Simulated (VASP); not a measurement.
An input for Quantum ESPRESSO's pw.x (written as the equivalent of a VASP run, and not itself run):

```
&CONTROL
  calculation = 'scf'
  pseudo_dir = './pseudo'
  outdir = './out'
  tprnfor = .true.
  tstress = .true.
/
&SYSTEM
  ibrav = 0
  nat = 8
  ntyp = 3
  ecutwfc = 92
  occupations = 'smearing'
  smearing = 'fermi-dirac'
  degauss = 0.00147
  input_dft = 'pbe'
/
&ELECTRONS
  conv_thr = 7.3e-08
  electron_maxstep = 100
/
ATOMIC_SPECIES
  Ga 69.723 Ga.upf
  Cu 63.546 Cu.upf
  Se 78.971 Se.upf
CELL_PARAMETERS angstrom
    -2.8330500    2.8330500    5.5651000
     2.8330500   -2.8330500    5.5651000
     2.8330500    2.8330500   -5.5651000
ATOMIC_POSITIONS crystal
  Ga   0.4967020  0.5005720 -0.0023890
  Ga   0.2464450  0.7498340  0.4930720
  Cu  -0.0027820 -0.0076380  0.0017540
  Cu   0.7507120  0.2563220  0.4979050
  Se   0.8720950  0.8849280  0.5090610
  Se   0.1200720  0.6054020 -0.0198540
  Se   0.3864990  0.3828620  0.5174600
  Se   0.6302560  0.1277190  0.0029910
K_POINTS automatic
  3 3 3 0 0 0
```

Q: Write the VASP files for the same calculation (PBE).

A: Several could match; the one computed here: 
### INCAR
```
ALGO=Normal
EDIFF=1E-6
ENCUT=300
GGA=PE
ISIF=2
ISMEAR=-1
LASPH=.True.
LCHARG=.False.
LMAXMIX=4
LREAL=.False.
LWAVE=.False.
NELM=100
PREC=Accurate
SIGMA=0.02
SYSTEM=CuGaSe2
```

File POSCAR:
```
CuGaSe2
11.13020
 -0.2545372051   0.2545372051   0.5000000000
  0.2545372051  -0.2545372051   0.5000000000
  0.2545372051   0.2545372051  -0.5000000000
Ga Cu Se
2 2 4
Direct
  0.4967020000   0.5005720000  -0.0023890000
  0.2464450000   0.7498340000   0.4930720000
 -0.0027820000  -0.0076380000   0.0017540000
  0.7507120000   0.2563220000   0.4979050000
  0.8720950000   0.8849280000   0.5090610000
  0.1200720000   0.6054020000  -0.0198540000
  0.3864990000   0.3828620000   0.5174600000
  0.6302560000   0.1277190000   0.0029910000
```

**KPOINTS**
```
Automatic
0
G
  3 3 3
0 0 0
```

POTCAR, in this order: Ga_d Cu Se (PBE.64 set). Program: vasp_std.

Limits of the translation: the potentials are each code's own (VASP's PAW set, PseudoDojo norm-conserving files in pw.x), so ENCUT and ecutwfc are chosen apart and not converted; conv_thr bounds pw.x's estimated SCF error, while EDIFF bounds the energy change between steps.

The structure is a typed CuGaSe2 crystal. The cell was not relaxed at this level, atoms are displaced from their ideal sites. The k-mesh is coarse (spacing up to 0.52 per Å, 2π included), so the numbers may not be converged in it.
